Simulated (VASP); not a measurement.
All values below come from LDA (Ceperley-Alder, Perdew-Zunger) with spin-orbit coupling, VASP's LDA PAW potentials (set 64) (plane waves; VASP 6.6.1).

Input for VASP

**INCAR**
```
ALGO = Normal
EDIFF = 1E-6
ENCUT = 300
GGA_COMPAT = .False.
ISIF = 2
ISMEAR = 0
LASPH = .True.
LCHARG = .False.
LMAXMIX = 4
LNONCOLLINEAR = .True.
LORBIT = 11
LREAL = .False.
LSORBIT = .True.
LWAVE = .False.
MAGMOM = 15*0.0
NELM = 100
PREC = Accurate
SIGMA = 0.272
SYSTEM = Y2InNi2
```

KPOINTS:
```
Automatic mesh
0
Gamma
5 5 5
0 0 0
```

### POSCAR
```
Y2InNi2
1
    1.9273450000    -7.0824900000     0.0000000000
    1.9273450000     7.0824900000     0.0000000000
    0.0000000000     0.0000000000     3.7188300000
Y In Ni
2 1 2
Direct
  0.3631400000   0.6368600000   0.5000000000
  0.6368600000   0.3631400000   0.5000000000
  0.0000000000   0.0000000000   0.0000000000
  0.7999600000   0.2000400000   0.0000000000
  0.2000400000   0.7999600000   0.0000000000
```

POTCAR, in this order: Y_sv In_d Ni (LDA.64 set). Program: vasp_ncl.

What VASP printed:

### OSZICAR
```
       N       E                     dE             d eps       ncg     rms          rms(c)
DAV:   1     0.445258010182E+03    0.44526E+03   -0.17617E+04  3564   0.136E+03
DAV:   2     0.179092592504E+02   -0.42735E+03   -0.41552E+03  3588   0.428E+02
DAV:   3    -0.298686744389E+02   -0.47778E+02   -0.45600E+02  4376   0.154E+02
DAV:   4    -0.352278898872E+02   -0.53592E+01   -0.52472E+01  5806   0.390E+01
DAV:   5    -0.355263161998E+02   -0.29843E+00   -0.29772E+00  5902   0.864E+00    0.514E+01
DAV:   6    -0.375476636014E+02   -0.20213E+01   -0.34001E+01  4166   0.613E+01    0.252E+01
DAV:   7    -0.448787075317E+02   -0.73310E+01   -0.85815E+01  4958   0.847E+01    0.574E+01
DAV:   8    -0.341712142687E+02    0.10707E+02   -0.60928E+01  4940   0.693E+01    0.958E+00
DAV:   9    -0.335026876698E+02    0.66853E+00   -0.36876E+00  4602   0.154E+01    0.630E+00
DAV:  10    -0.334220378023E+02    0.80650E-01   -0.57058E-01  5564   0.336E+00    0.480E+00
DAV:  11    -0.334627429108E+02   -0.40705E-01   -0.31165E-02  5070   0.116E+00    0.525E+00
DAV:  12    -0.332572987545E+02    0.20544E+00   -0.39929E-01  4860   0.557E+00    0.108E+00
DAV:  13    -0.332652181470E+02   -0.79194E-02   -0.12783E-01  5080   0.186E+00    0.970E-01
DAV:  14    -0.332661262060E+02   -0.90806E-03   -0.84134E-03  4976   0.421E-01    0.855E-01
DAV:  15    -0.332615398218E+02    0.45864E-02   -0.79537E-03  4870   0.654E-01    0.443E-01
DAV:  16    -0.332614685770E+02    0.71245E-04   -0.29618E-03  4734   0.274E-01    0.192E-01
DAV:  17    -0.332614467412E+02    0.21836E-04   -0.15193E-03  6012   0.289E-01    0.184E-01
DAV:  18    -0.332615099245E+02   -0.63183E-04   -0.29077E-04  5274   0.860E-02    0.195E-01
DAV:  19    -0.332613485005E+02    0.16142E-03   -0.38748E-04  4812   0.151E-01    0.390E-02
DAV:  20    -0.332613495693E+02   -0.10688E-05   -0.77133E-05  4964   0.477E-02    0.676E-03
DAV:  21    -0.332613497683E+02   -0.19898E-06   -0.38702E-06  3928   0.112E-02
   1 F= -.33261350E+02 E0= -.33200175E+02  d E =-.122349E+00  mag=    -0.0000     0.0000     0.0000
```

**OUTCAR**
```
------------------------ aborting loop because EDIFF is reached ----------------------------------------
  FORCE on cell =-STRESS in cart. coord.  units (eV):
  Direction    XX          YY          ZZ          XY          YZ          ZX
  --------------------------------------------------------------------------------------
  Total       -3.3078652     -3.7310840     -4.0455995      0.0000000      0.0000000      0.0000000
  in kB      -52.2007372    -58.8794645    -63.8427695      0.0000000      0.0000000      0.0000000
  external PRESSURE =     -58.3076571 kB  Pullay stress =       0.0000000 kB
  volume of cell :      101.53
      direct lattice vectors                 reciprocal lattice vectors
     1.927345000 -7.082490000  0.000000000     0.259424234 -0.070596640  0.000000000
     1.927345000  7.082490000  0.000000000     0.259424234  0.070596640  0.000000000
     0.000000000  0.000000000  3.718830000     0.000000000  0.000000000  0.268901778
 POSITION                                       TOTAL-FORCE (eV/Angst)
 -----------------------------------------------------------------------------------
      1.92735      1.93862      1.85942         0.000000      0.242303      0.000000
      1.92735     -1.93862      1.85942         0.000000     -0.242303     -0.000000
      0.00000      0.00000      0.00000         0.000000     -0.000000     -0.000000
      1.92735     -4.24893      0.00000         0.000000      0.017771     -0.000000
      1.92735      4.24893      0.00000         0.000000     -0.017771     -0.000000
 -----------------------------------------------------------------------------------
    total drift:                               -0.000000     -0.000000      0.000000
  FREE ENERGIE OF THE ION-ELECTRON SYSTEM (eV)
  ---------------------------------------------------
  free  energy   TOTEN  =       -33.2613497683 eV

  energy  without entropy=      -33.1390005601  energy(sigma->0) =      -33.20017516

 total charge

# of ion       s       p       d       f       tot
--------------------------------------------------
    1        2.238   6.370   1.006   0.036   9.649
    2        2.238   6.370   1.006   0.036   9.649
    3        0.913   0.758   9.823   0.000  11.494
    4        0.574   0.354   8.388   0.000   9.316
    5        0.574   0.354   8.388   0.000   9.316
--------------------------------------------------
tot          6.538  14.205  28.610   0.071  49.424

 magnetization (x)

# of ion       s       p       d       f       tot
--------------------------------------------------
    1        0.000   0.000   0.000   0.000   0.000
    2        0.000   0.000   0.000   0.000   0.000
    3        0.000   0.000   0.000   0.000   0.000
    4        0.000   0.000   0.000   0.000   0.000
    5        0.000   0.000   0.000   0.000   0.000
--------------------------------------------------
tot          0.000   0.000   0.000   0.000   0.000

 magnetization (y)

# of ion       s       p       d       f       tot
--------------------------------------------------
    1        0.000   0.000   0.000   0.000   0.000
    2        0.000   0.000   0.000   0.000   0.000
    3        0.000   0.000   0.000   0.000   0.000
    4        0.000   0.000   0.000   0.000   0.000
    5        0.000   0.000   0.000   0.000   0.000
--------------------------------------------------
tot          0.000   0.000   0.000   0.000   0.000

 magnetization (z)

# of ion       s       p       d       f       tot
--------------------------------------------------
    1        0.000   0.000   0.000   0.000   0.000
    2        0.000   0.000   0.000   0.000   0.000
    3        0.000  -0.000   0.000   0.000  -0.000
    4        0.000   0.000   0.000   0.000   0.000
    5        0.000   0.000   0.000   0.000   0.000
--------------------------------------------------
tot          0.000  -0.000   0.000   0.000  -0.000

 Ion:    1  E_soc:     -0.1043635

 Ion:    2  E_soc:     -0.1043635

 Ion:    3  E_soc:     -0.0860496

 Ion:    4  E_soc:     -0.0170900

 Ion:    5  E_soc:     -0.0170900
```
(Selected blocks of OUTCAR.)

**OUTCAR**
```
 val. band max:        5.7942508759   @ k =   0.2000   0.0000   0.2000

 cond. band min:       5.8369816481   @ k =  -0.2000   0.2000   0.2000


 Fermi energy:         5.8203615706

 k-point     1 :       0.0000    0.0000    0.0000
  band No.  band energies     occupation
      1     -36.3175      1.00000
      2     -36.3175      1.00000
      3     -36.2988      1.00000
      4     -36.2988      1.00000
      5     -17.4187      1.00000
      6     -17.4187      1.00000
      7     -17.3331      1.00000
      8     -17.3331      1.00000
      9     -16.0798      1.00000
     10     -16.0798      1.00000
     11     -15.9118      1.00000
     12     -15.9118      1.00000
     13     -15.9031      1.00000
     14     -15.9031      1.00000
     15     -15.8935      1.00000
     16     -15.8935      1.00000
     17      -8.7734      1.00000
     18      -8.7734      1.00000
     19      -8.7191      1.00000
     20      -8.7191      1.00000
     21      -7.9367      1.00000
     22      -7.9367      1.00000
     23      -7.8744      1.00000
     24      -7.8744      1.00000
     25      -7.8581      1.00000
     26      -7.8581      1.00000
     27      -1.7714      1.00000
     28      -1.7714      1.00000
     29       1.5501      1.00000
     30       1.5501      1.00000
     31       1.8123      1.00000
     32       1.8123      1.00000
     33       2.8442      1.00000
     34       2.8442      1.00000
     35       2.8497      1.00000
     36       2.8497      1.00000
     37       3.3489      1.00000
     38       3.3489      1.00000
     39       3.4079      1.00000
     40       3.4079      1.00000
     41       3.7827      1.00000
     42       3.7827      1.00000
     43       3.9591      1.00000
     44       3.9591      1.00000
     45       4.3714      1.00000
     46       4.3714      1.00000
     47       4.4660      1.00000
     48       4.4660      1.00000
     49       4.7682      1.00000
     50       4.7682      1.00000
     51       5.0468      0.99997
...
```

The compound is a metal in this run: the "val. band max" and "cond. band min" lines only give the mesh levels next to the Fermi energy, not the edges of a gap. All moments started at zero, so no magnetic state was tried.

At this cut-off the stress carries a Pulay error, which pulls relaxed volumes low.

The structure comes from a computed database's Y2InNi2 entry; how it stands against other phases isn't given here. The cell was not relaxed at this level. The k-mesh is coarse (spacing up to 0.34 per Å, 2π included), so the numbers may not be converged in it. The run is one of a series of settings (GGA_COMPAT = .FALSE., LNONCOLLINEAR = .TRUE., LSORBIT = .TRUE., MAGMOM = 0.0 0.0 0.0 0.0 0.0 0.0 0.0 0.0 0.0 0.0 0.0 0.0 0.0 0.0 0.0, program vasp_ncl against the base run), some of them coarse on purpose.
